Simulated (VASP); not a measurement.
PbTe (rock salt): the LDA gap over mesh and path against the volume, with the cell scaled uniformly; LDA's own equilibrium is at 32.510 Å³/atom. VASP (PAW), 400 eV cut-off, 8×8×8 Γ-centred mesh, Gaussian smearing of 0.050 eV, potentials Te Pb_d, without spin-orbit coupling, which would narrow the gap strongly in this heavy-element compound.  Fit the value as a straight line in ln V.

```
V (Å³/atom)  LDA gap over mesh and path (eV)
-----------  -------------------------------
28.609                                 0.214
29.584                                 0.314
30.56                                  0.404
31.535                                 0.485
32.51                                  0.557
33.486                                 0.621
```

Question: Fit the rows as the text says and predict the value at 34.461.

Answer: The slope against ln V is 2.59 eV, the volume deformation potential of this gap. The line misses the rows by up to 0.011 and gives 0.706 at 34.461. The run gave 0.678, -0.028 from the line.

Left out are failed runs and those whose mesh is unfit for this quantity.

The compound is PbTe in the rock salt structure.
